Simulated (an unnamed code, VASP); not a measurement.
# C: VASP beside the unnamed code

Aim: how closely do two programs agree when they are given the same cell, functional and k mesh? The cell is taken from a series of runs on this material, whose earlier steps may have relaxed, scaled, displaced or heated it; both programs get it as it stands.

Method: plane waves, with VASP 6.6.1 beside it; PBEsol, in the unnamed code.

## (1) The structure

The cell holds 2 atoms: 2 C. Its edges and angles: a = 2.582 Å, b = 2.582 Å, c = 23.800 Å, α = 90.0°, β = 90.0°, γ = 120.0°. Vacuum lies along c.

## (2) VASP: zone-centre phonons, PBEsol

Second derivatives magnify differences that forces hide, and they need a tight electronic threshold.

Lines of VASP's logs that name or quote its potential files are left out.

INCAR reads:

```
SYSTEM = C
PREC = Accurate
ENCUT = 600
EDIFF = 1E-08
NELM = 120
ISMEAR = 1
SIGMA = 0.2
LREAL = .FALSE.
ALGO = Normal
GGA = PS
NBANDS = 10
LORBIT = 11
LWAVE = .FALSE.
LCHARG = .FALSE.
ISIF = 2
IBRION = 8
LASPH = .TRUE.
GGA_COMPAT = .FALSE.
NELMDL = -8
KPAR = 2
```

POSCAR reads:

```
C
1.0
    2.5815814110      0.0000000000      0.0000000000
   -1.2907907055      2.2357150839      0.0000000000
    0.0000000000      0.0000000000     23.8000000000
C
2
Direct
    0.3333333332      0.6666666668      0.4201680672
    0.6666666666      0.3333333334      0.4201680672
```

KPOINTS reads:

```
Automatic mesh
0
Gamma
24 24 1
0 0 0
```

The projector-augmented-wave data sets are C (PBE family, release 64).

Started as:

```
$ mpirun -np 2 vasp_std
```

Numbers of over 12 decimals in the logs are rounded to 6 here.

Output:

```text
[banner, memory and clock lines left out]
running    2 mpi-ranks, on    1 nodes
 distrk:  each k-point on    1 cores,    2 groups
 distr:  one band on    1 cores,    1 groups

 POSCAR found type information on POSCAR C
 POSCAR found :  1 types and       2 ions
|                                                                             |
|               ----> ADVICE to this user running VASP <----                  |
|                                                                             |
|     You enforced a specific xc type in the INCAR file but a different       |
|     [... a line on the potential file left out ...]
|     I HOPE YOU KNOW WHAT YOU ARE DOING!                                     |
|                                                                             |

 LDA part: xc-table for (Slater+PW92), standard interpolation
 POSCAR, INCAR and KPOINTS ok, starting setup
 FFT: planning ... GRIDC
 FFT: planning ... GRID_SOFT
 FFT: planning ... GRID
 WAVECAR not read
 entering main loop
       N       E                     dE             d eps       ncg     rms          rms(c)
DAV:   1     0.615551282133E+02    0.61555E+02   -0.32297E+03  1220   0.627E+02
DAV:   2    -0.134829552462E+02   -0.75038E+02   -0.61794E+02  1772   0.113E+02
DAV:   3    -0.197236603342E+02   -0.62407E+01   -0.62355E+01  1744   0.478E+01
DAV:   4    -0.197879607791E+02   -0.64300E-01   -0.64292E-01  2000   0.554E+00
DAV:   5    -0.197881663619E+02   -0.20558E-03   -0.20556E-03  1790   0.279E-01
DAV:   6    -0.197881677300E+02   -0.13681E-05   -0.13682E-05  1928   0.196E-02
DAV:   7    -0.197881677356E+02   -0.55670E-08   -0.52049E-08  1866   0.115E-03
DAV:   8    -0.197881677353E+02    0.26444E-09   -0.49529E-10  1976   0.892E-05    0.527E+00
DAV:   9    -0.192187075406E+02    0.56946E+00   -0.50768E-01  1462   0.410E+00    0.307E+00
DAV:  10    -0.189961220947E+02    0.22259E+00   -0.71649E-01  1588   0.482E+00    0.641E-01
DAV:  11    -0.189939568313E+02    0.21653E-02   -0.19078E-02  1590   0.872E-01    0.806E-02
DAV:  12    -0.189933468088E+02    0.61002E-03   -0.54578E-04  1782   0.135E-01    0.601E-02
DAV:  13    -0.189925113847E+02    0.83542E-03   -0.20362E-03  1570   0.183E-01    0.411E-02
DAV:  14    -0.189929657989E+02   -0.45441E-03   -0.79278E-05  1476   0.534E-02    0.481E-02
DAV:  15    -0.189931556705E+02   -0.18987E-03   -0.17556E-04  1538   0.556E-02    0.157E-02
DAV:  16    -0.189935583925E+02   -0.40272E-03   -0.22030E-05  1536   0.188E-02    0.584E-03
DAV:  17    -0.189938653151E+02   -0.30692E-03   -0.28735E-05  1444   0.186E-02    0.418E-03
DAV:  18    -0.189939979619E+02   -0.13265E-03   -0.12941E-05  1524   0.111E-02    0.152E-03
DAV:  19    -0.189940057518E+02   -0.77899E-05   -0.63422E-08  1774   0.145E-03    0.623E-04
DAV:  20    -0.189940155610E+02   -0.98091E-05   -0.17783E-07  1358   0.161E-03    0.160E-04
DAV:  21    -0.189940169996E+02   -0.14387E-05   -0.10482E-08  1540   0.456E-04    0.962E-05
DAV:  22    -0.189940172532E+02   -0.25354E-06   -0.26729E-09  1418   0.210E-04    0.467E-05
DAV:  23    -0.189940173157E+02   -0.62562E-07   -0.69333E-10  1496   0.982E-05    0.165E-05
DAV:  24    -0.189940173181E+02   -0.23746E-08   -0.49941E-12  1608   0.189E-05
   1 F= -.18994017E+02 E0= -.18993889E+02  d E =-.385925E-03
 Linear response reoptimize wavefunctions to high precision
DAV:   1    -0.189940173204E+02   -0.22623E-08   -0.27756E-12  1266   0.238E-05
DAV:   2    -0.189940173204E+02    0.12733E-10    0.66614E-12  1962   0.961E-07
 Linear response DOF=           2
 Linear response progress:
  Degree of freedom:   1/  2
       N       E                     dE             d eps       ncg     rms          rms(c)
RMM:   1    -0.119702521693E+00   -0.11970E+00    0.35357E-02 12631   0.218E+00
RMM:   2    -0.113441436950E+00    0.62611E-02   -0.40789E-03 10894   0.470E-01    0.194E-01
RMM:   3    -0.113596296628E+00   -0.15486E-03   -0.49659E-04  8935   0.159E-01    0.107E-01
RMM:   4    -0.114404480743E+00   -0.80818E-03   -0.51500E-04  8902   0.149E-01    0.115E-02
RMM:   5    -0.114309042185E+00    0.95439E-04   -0.13952E-05  9382   0.236E-02    0.210E-03
RMM:   6    -0.114298515020E+00    0.10527E-04   -0.73392E-07  9981   0.443E-03    0.600E-04
RMM:   7    -0.114293428167E+00    0.50869E-05    0.10859E-07 10971   0.124E-03    0.186E-04
RMM:   8    -0.114294319115E+00   -0.89095E-06    0.12322E-09 11369   0.567E-04    0.407E-05
RMM:   9    -0.114293964678E+00    0.35444E-06    0.24336E-08 12306   0.310E-04    0.828E-06
RMM:  10    -0.114294063954E+00   -0.99277E-07    0.17931E-07 12619   0.229E-04    0.509E-06
RMM:  11    -0.114294061883E+00    0.20717E-08    0.20709E-07 12896   0.207E-04    0.357E-06
RMM:  12    -0.114294047522E+00    0.14361E-07   -0.15780E-07 12628   0.200E-04    0.314E-06
RMM:  13    -0.114294042988E+00    0.45334E-08    0.99208E-08 12021   0.198E-04    0.101E-06
 first order change of Fermi-energy   0.76111E-05
 force on displaced ion       1 direction 1 : -36.510  -0.000   0.000
 Linear response progress:
  Degree of freedom:   2/  2
       N       E                     dE             d eps       ncg     rms          rms(c)
RMM:   1    -0.142850488686E+00   -0.14285E+00    0.44423E-02  2159   0.197E+00
RMM:   2    -0.143261510294E+00   -0.41102E-03   -0.20482E-03  2135   0.295E-01    0.154E-01
RMM:   3    -0.143241303060E+00    0.20207E-04   -0.41672E-04  2312   0.129E-01    0.816E-02
RMM:   4    -0.143460538182E+00   -0.21924E-03   -0.21305E-04  2319   0.902E-02    0.140E-02
RMM:   5    -0.143316206188E+00    0.14433E-03   -0.19567E-05  2200   0.249E-02    0.227E-03
RMM:   6    -0.143308953259E+00    0.72529E-05   -0.42968E-07  2292   0.442E-03    0.868E-04
RMM:   7    -0.143302620297E+00    0.63330E-05   -0.79472E-08  2413   0.157E-03    0.238E-04
RMM:   8    -0.143309479309E+00   -0.68590E-05   -0.64680E-08  2468   0.962E-04    0.116E-04
RMM:   9    -0.143308958639E+00    0.52067E-06   -0.29444E-08  2538   0.439E-04    0.847E-05
RMM:  10    -0.143309694386E+00   -0.73575E-06   -0.50955E-08  2675   0.537E-04    0.294E-05
RMM:  11    -0.143309666307E+00    0.28080E-07   -0.24120E-08  2787   0.225E-04    0.188E-05
RMM:  12    -0.143309691292E+00   -0.24985E-07   -0.28140E-08  2760   0.248E-04    0.779E-06
RMM:  13    -0.143309682809E+00    0.84831E-08   -0.70220E-08  2780   0.175E-04    0.470E-06
 first order change of Fermi-energy  -0.14151E-03
 force on displaced ion       1 direction 3 :  -0.000   0.000 -16.636
 Linear response finished
```

From OUTCAR (step 2):

```text
ion  position               nearest neighbor table
   1  0.333  0.667  0.420-   2 1.49   2 1.49   2 1.49
   2  0.667  0.333  0.420-   1 1.49   1 1.49   1 1.49

  LATTYP: Found a hexagonal cell.
 ALAT       =     2.5815814110
 C/A-ratio  =     9.2191553203

 Subroutine GETGRP returns: Found 24 space group operations
 (whereof 12 operations were pure point group operations)

The static configuration has the point symmetry C_6v.
 The point group associated with its full space group is D_6h.

 Found     61 irreducible k-points:

   k-points           NKPTS =     61   k-points in BZ     NKDIM =     61   number of bands    NBANDS=     10

   dimension x,y,z NGX =    24 NGY =   24 NGZ =  192
   dimension x,y,z NGXF=    48 NGYF=   48 NGZF=  384

   ENCUT  =  600.0 eV  44.10 Ry    6.64 a.u.   5.16  5.16 47.53*2*pi/ulx,y,z

   NELECT =       8.0000    total number of electrons

 k-points in reciprocal lattice and weights: Automatic mesh
   0.00000000  0.00000000  0.00000000       0.002
   0.04166667 -0.00000000  0.00000000       0.010
   0.08333333  0.00000000  0.00000000       0.010
   0.12500000  0.00000000  0.00000000       0.010
   0.16666667  0.00000000  0.00000000       0.010
   0.20833333  0.00000000  0.00000000       0.010
   0.25000000  0.00000000  0.00000000       0.010
   0.29166667 -0.00000000  0.00000000       0.010
   0.33333333  0.00000000  0.00000000       0.010
[...]
0.33333333  0.29166667  0.00000000       0.021
   0.33333333  0.33333333  0.00000000       0.003

 average (electrostatic) potential at core
       1 -59.2195       2 -59.2195

  Total       -5.9612223     -5.9612223     -0.0315099     -0.0000000      0.0000000      0.0000000
  in kB      -69.5291079    -69.5291079     -0.3675176     -0.0000000      0.0000000      0.0000000
  external PRESSURE =     -46.4752445 kB  Pullay stress =       0.0000000 kB

  energy-cutoff  :      600.00
  volume of cell :      137.37
      direct lattice vectors                 reciprocal lattice vectors
     2.581581411  0.000000000  0.000000000     0.387359467  0.223642093  0.000000000
    -1.290790706  2.235715084  0.000000000     0.000000000  0.447284185  0.000000000
     0.000000000  0.000000000 23.800000000     0.000000000  0.000000000  0.042016807

 POSITION                                       TOTAL-FORCE (eV/Angst)
 -----------------------------------------------------------------------------------
     -0.00000      1.49048     10.00000         0.000000     -0.000000     -0.000000
      1.29079      0.74524     10.00000        -0.000000      0.000000      0.000000
 -----------------------------------------------------------------------------------
    total drift:                                0.000000     -0.000000      0.000002

 Eigenvectors and eigenvalues of the dynamical matrix
 ----------------------------------------------------

   1 f  =   38.546014 THz   242.191751 2PiTHz 1285.756638 cm-1   159.413434 meV
             X         Y         Z           dx          dy          dz
     -0.000000  1.490477 10.000000    -0.000000    0.707107    0.000000
      1.290791  0.745238 10.000000     0.000000   -0.707107    0.000000

   2 f  =   38.546014 THz   242.191751 2PiTHz 1285.756638 cm-1   159.413434 meV
             X         Y         Z           dx          dy          dz
     -0.000000  1.490477 10.000000     0.707107    0.000000    0.000000
      1.290791  0.745238 10.000000    -0.707107   -0.000000    0.000000

   3 f  =   26.019238 THz   163.483696 2PiTHz  867.908371 cm-1   107.606875 meV
             X         Y         Z           dx          dy          dz
     -0.000000  1.490477 10.000000     0.000000    0.000000   -0.707107
      1.290791  0.745238 10.000000    -0.000000    0.000000    0.707107

   4 f  =    0.000001 THz     0.000003 2PiTHz    0.000018 cm-1     0.000002 meV
             X         Y         Z           dx          dy          dz
     -0.000000  1.490477 10.000000     0.647356   -0.284483   -0.000000
      1.290791  0.745238 10.000000     0.647356   -0.284483    0.000000

   5 f/i=    0.000000 THz     0.000001 2PiTHz    0.000005 cm-1     0.000001 meV
             X         Y         Z           dx          dy          dz
     -0.000000  1.490477 10.000000    -0.000000   -0.000000    0.707107
      1.290791  0.745238 10.000000     0.000000    0.000000    0.707107

   6 f/i=    0.000001 THz     0.000004 2PiTHz    0.000022 cm-1     0.000003 meV
             X         Y         Z           dx          dy          dz
     -0.000000  1.490477 10.000000     0.284483    0.647356    0.000000
      1.290791  0.745238 10.000000     0.284483    0.647356    0.000000

 ELASTIC MODULI CONTR FROM IONIC RELAXATION (kBar)
 Direction    XX          YY          ZZ          XY          YZ          ZX
 --------------------------------------------------------------------------------
 XX          -0.0008      0.0008     -0.0000     -0.0000     -0.0000      0.0000
 YY           0.0008     -0.0008      0.0000     -0.0000      0.0000     -0.0000
 ZZ          -0.0000      0.0000     -0.0000     -0.0000     -0.0000      0.0000
 XY          -0.0000     -0.0000     -0.0000     -0.0008      0.0000     -0.0000
 YZ          -0.0000      0.0000     -0.0000      0.0000     -0.0000      0.0000
 ZX           0.0000     -0.0000      0.0000     -0.0000      0.0000     -0.0000
 --------------------------------------------------------------------------------
```

## (3) the unnamed code: zone-centre phonons, PBEsol

The unnamed code runs on its PAW soft_1 files.

The same cell, functional, mesh and smearing now go to the unnamed code, which takes its cutoff from its data sets.

input.yaml reads:

```yaml
crystal:
  lattice:
    - [2.581581411, 0.0, 0.0]
    - [-1.2907907055, 2.2357150839, 0.0]
    - [0.0, 0.0, 23.8]
  atoms:
    - { symbol: C, position: [0.3333333333, 0.6666666667, 0.4201680672] }
    - { symbol: C, position: [0.6666666667, 0.3333333333, 0.4201680672] }
  periodic: [true, true, false]
kpoints:
  mp_grid: { grid: [24, 24, 1] }
hamiltonian:
  xc: pbesol
  pseudopotentials: { kind: paw, paw: { folder: soft_1 }, xc_functional: pbe }
scf:
  occupations: { method: methfessel_paxton, width: 0.2 }
output:
  eigenvalues: true
phonons:
  method: dfpt
```

Started as:

```
$ dft run input.yaml --threads 4 --pin off --max-ram 16384MiB --backend cpu --events-out ev --progress --plain --runs-dir out
```

Output:

```text
Warning: crystal.symmetry: narrowed to the stabiliser of the run's FFT grids — unitary ops 24 → 12. A phonons.method: dfpt run fills in the rows of the dynamical matrix that it does not solve by its symmetry operations, which is exact only for operations that map its FFT grids onto themselves: filled in by any other, the frequencies could depend on the order in which like atoms are typed, or, by more than the grids' own error, on where the crystal sits among the grids' points. Excluded: 12 operations. The run can therefore solve more perturbations, solve them on more k-points, or both, and cost more. [rest of the remark cut]
Engine: dft, aarch64-unknown-linux-gnu
Pseudopotentials: kind: paw
Pseudopotential: C, paw, valence charge 4, recommended cutoff 420 eV (normal), soft_1/C.paw
Functional definition: PBEsol
  exchange = pbesol_x
  correlation = pbesol_c
Crystal: 2 atoms, lattice volume = 137.366 Å³
Basis set: ecut = 420 eV, 2761 PW (Γ), exchange–correlation on 36×36×320 points (8 copies of the dense FFT grid, shifted against one another)
Bands: 8, of which v1, the nominal top of the filled ones, is band 4 counted from 1 (3 counted from 0)
Symmetry: 24 space group operations
k-points: 157 of 576 (irreducible under 2 space group operations, time reversal used)
Non-local potential: C, projectors of the file, l = 0: 2, l = 1: 2, l = 2: 1
PAW form: soft (Blöchl's): semilocal exchange-correlation on the pseudo side does not see the compensation charge
PAW frozen core: C, regenerated for the run's functional, and the local potential with it (the file was generated under x = pbe(κ = 0.804, μ = 0.219515), c = pbe(β = 0.066725))
PAW one-centre angular grid: C, 110 points (default); XC on 64 Gauss nodes
Initial density: superposition of atomic densities (neutral atoms: chi_scale 0, normalization atom)
Initial wavefunctions: pseudopotential atomic-orbital guess
Functional: x = pbesol(κ = 0.804, μ = 0.123457), c = pbesol(β = 0.046)
SCF iter   1: F=—  HF=-493.785000 eV  |F-HF|=—  |Δ(HF+E_count)|=         —  Δρ=3.77e-2  dr2=1.69e0  ethr=3.10e-3  ⟨swp⟩=8.1  Hψ=12937  notcnv=0
preconditioner: auto → LDOS  [metal: Δε(μ)=0.000 eV  Ē_g=17.089 eV  σ=0.200 eV  W_gap=0.00  n_scr=12 (ndim 8)  ℏωp=9.0 eV  f_vac=0.801  D(μ)=0.06/eV (n_scr^D=2)  β→1.0]
SCF iter   2: F=—  HF=-493.210405 eV  |F-HF|=—  |Δ(HF+E_count)|=   5.75e-1  S|Δr|=    0.00e0  Δρ=1.35e-2  dr2=2.97e-1  ethr=3.10e-3  ⟨swp⟩=3.8  Hψ=4927  notcnv=0
SCF iter   3: F=—  HF=-493.073465 eV  |F-HF|=—  |Δ(HF+E_count)|=   1.37e-1  S|Δr|=    0.00e0  Δρ=8.61e-4  dr2=9.97e-4  ethr=3.10e-3  ⟨swp⟩=3.6  Hψ=4098  notcnv=0
SCF iter   4: F=—  HF=-493.072716 eV  |F-HF|=—  |Δ(HF+E_count)|=   7.50e-4  S|Δr|=    0.00e0  Δρ=8.53e-5  dr2=6.19e-6  ethr=1.25e-5  ⟨swp⟩=3.2  Hψ=2446  notcnv=0
SCF iter   5: F=—  HF=-493.072717 eV  |F-HF|=—  |Δ(HF+E_count)|=   1.12e-6  S|Δr|=    0.00e0  Δρ=6.01e-6  dr2=3.13e-8  ethr=7.74e-8  ⟨swp⟩=3.2  Hψ=2279  notcnv=0
SCF iter   6: F=—  HF=-493.072718 eV  |F-HF|=—  |Δ(HF+E_count)|=   9.22e-7  S|Δr|=    0.00e0  Δρ=5.05e-7  dr2=1.91e-10  ethr=3.91e-10  ⟨swp⟩=3.2  Hψ=2261  notcnv=0
SCF iter   7: F=-493.072718 eV  HF=-493.072718 eV  |F-HF|=1.27e-11  |Δ(HF+E_count)|=   1.22e-9  S|Δr|=    0.00e0  Δρ=5.11e-8  dr2=2.44e-12  ethr=1.00e-12  ⟨swp⟩=15.3  Hψ=13629  notcnv=0
SCF 1 converged in 7 iterations: F = -493.072718 eV  dr2 = 2.44e-12
  greatest PAW one-centre occupation: 0.646 electrons in one spin orbital (limit 2), on the C atom at site 1 (counted from 0), in its partial waves of l = 0
DFPT response loops at Γ: preconditioner auto → none (partly filled bands, converged f_vac=0.821); β = 0.50; Broyden in place of MSR1
SCF converged after 7 iterations
Stability not checked: this state was not tested for a lower state beside it, because cold or Methfessel-Paxton smearing, or corrected tetrahedra, fill the levels in a way that the test cannot read (fill_not_monotonic; see scf.lower_state_search)
Free energy (F): -493.072718 eV
Harris-Foulkes:  -493.072718 eV  (|F-HF|=1.27e-11)
Internal energy: -493.072332 eV  (E = F + TS)
E sigma→0 (E₀):  -493.072621 eV
Entropy (-TS):   -0.000386 eV (-0.193 meV/atom)
Fermi energy:    -4.696129 eV
Step filling:    the computed levels leave a gap of 0.0000 eV = 0.0 smearing widths at the electron count; against every level under it full and every level over it empty, smearing changes F+E_penalty+E_count by -0.391 meV and its σ→0 estimate by -0.295 meV
--- Per-component energies (eV) ---
  E_band       = -106.533136
  E_kinetic    = 168.736422
  E_local      = -5598.366422  (includes V_loc(G=0)·N_el)
  E_nonlocal   = 45.756659
  E_hartree    = 2702.274428
  E_xc         = -90.913031
  E_vxc        = -112.244063  (∫ρ·V_xc dr)
  E_paw        = -191.607951  (= ΣΔE_a)
  E_vpaw       = -14.964665  (= ΣTr[D̂ρ^β])
  E_aug_tail   = 0.000037  (compensation charges beyond the density's cutoff)
  E_ewald      = 2471.005324
  E_core_change = 0.042201  (= ΣΔE_core)
  E_smearing   = -0.000386  (= −TS)
  E_closure    = -0.000000  (closes the sum)
  Σ components = -493.072718   (vs F -493.072718, Δ=0.00e0)
--- Band table (eV; the first three rows and the last of 157) ---
  k-point 0: bands = ["-23.1121", "-11.4633", "-7.7328", "-7.7328", "-0.8972 (-0.8976°)", "-0.1529 (-0.1725°)", "0.5007", "0.7748"]
  k-point 1: bands = ["-23.0743", "-11.4193", "-7.8952", "-7.8104", "-0.8464 (-0.8468°)", "-0.1015 (-0.1210°)", "0.5526", "0.8264"]
  k-point 2: bands = ["-22.9611", "-11.2876", "-8.3558", "-8.0282", "-0.6940 (-0.6944°)", "0.0528 (0.0336°)", "0.7084", "0.9814"]
  k-point 156: bands = ["-19.1879", "-14.8666", "-12.9837", "-7.1141", "-2.2042", "4.5195 (4.5194°)", "5.1248", "6.0420"]
  ° read free of the cell's end (the report's vacuum.weakly_bound_levels)
--- Phonons (Γ-DFPT): 2 representative perturbations + reference, on 157 of 576 k-points (Σ response iterations 10) ---
  ASR residual: 4.154e-5 → 0.000e0 eV/Å²; symmetrization residual: 3.447e-6 eV/Å²
  The last average, over the group as it would stand without the narrowing to the FFT grids, took up to 1.421e-14 eV/Å² of the zone centre's force constants
  ASR residual per site (eV/Å²): 4.15e-5 4.15e-5
  Γ frequencies (cm⁻¹): 0.00 0.00 0.00 869.78 1278.44 1278.44
  non-analytic LO–TO correction: not included (Born effective charges unavailable; polar crystals: no LO–TO splitting at Γ)
```

Run time: 15 s. Hardware: 4 threads of Arm Neoverse V1, shared host; peak memory 0.74 GiB.

## (4) Differences

Known differences besides the potentials themselves: the unnamed code cuts the interaction across the vacuum, VASP repeats the sheet without a dipole correction; the cutoff is 420 eV in the unnamed code and 600 eV in VASP; the unnamed code makes its cores anew for this functional, VASP keeps those of its PBE data sets. Total energies have different zeros and are not compared.

Both answers:

| quantity | unnamed code | VASP | difference |
| --- | --- | --- | --- |
| optical mode 1 (cm⁻¹) | 869.8 | 867.9 | +0.22 % |
| optical mode 2 to 3 (cm⁻¹) | 1278.4 | 1285.8 | -0.57 % |

Modes are paired by rising frequency, not by their patterns, so a pair may set unlike modes beside each other; they are those without the splitting of longitudinal modes. Where the cell holds vacuum, a pressure given here is an average over it and none of the material.

## (5) Summary of results

```
r.m.s. difference of the optical zone-centre modes, each program's sorted by frequency (zone-centre phonons, PBEsol) : 6.1 cm⁻¹
difference in optical mode 2 to 3 (zone-centre phonons, PBEsol)                                                      : -0.6 %
```

What this shows: The r.m.s. difference of the optical zone-centre modes, each program's sorted by frequency is 6.1 cm⁻¹ (zone-centre phonons, PBEsol). Among the rows given in per cent, the largest difference of the zone-centre phonons, PBEsol pair is in optical mode 2 to 3, -0.6 %. Such differences can come from data sets, numerical settings and the points named under the comparisons, not from the functional's error against experiment.

[Lines on the potential files, build, host, timing and source positions are cut from VASP's logs without a mark.]

[Logs are printed without paths, hosts, clocks, repeated set-up lines and the standing remarks that a program may print on its own settings, such as how far it seeks lower states.]

[Hosts, paths, dates, database ids (printed as entryN), source tags and the programs' standing remarks are cut or masked in the printed files.]

[VASP runs that did not converge can be left out without a line of their own.]
